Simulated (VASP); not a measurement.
BeS (space group F-43m): the measured cell of entry 9008836 of the Crystallography Open Database is

```
BeS
1.0
    0.00000     2.42500     2.42500
    2.42500     0.00000     2.42500
    2.42500     2.42500     0.00000
Be S
1 1
Cartesian
  0.00000   0.00000   0.00000
  1.21250   1.21250   1.21250
```

Level of theory: PBE GGA with D3 dispersion (Becke-Johnson damping), VASP's PBE PAW potentials (set 64) (plane waves; VASP). Settings: 400 eV cut-off, 11×11×11 Γ-centred mesh, tetrahedra with Blöchl corrections, potentials Be S.

The calculation is for a static lattice at zero pressure; the measurement, whose temperature isn't given here, holds thermal and zero-point expansion. The entry's conditions were not checked, so it may have been measured under pressure.

**Question.** How far does the relaxed conventional cell lie from the measured one?

**Answer.** 
```csv
,measured,computed,difference
a (Å),4.850,4.816,-0.7 %
V (Å³/atom),14.26,13.96,-2.1 %
```

The structure comes from a measured BeS entry (F-43m) of the Crystallography Open Database, whose conditions weren't checked. It was relaxed first. Symmetry was kept, so distortions that lower it aren't found.
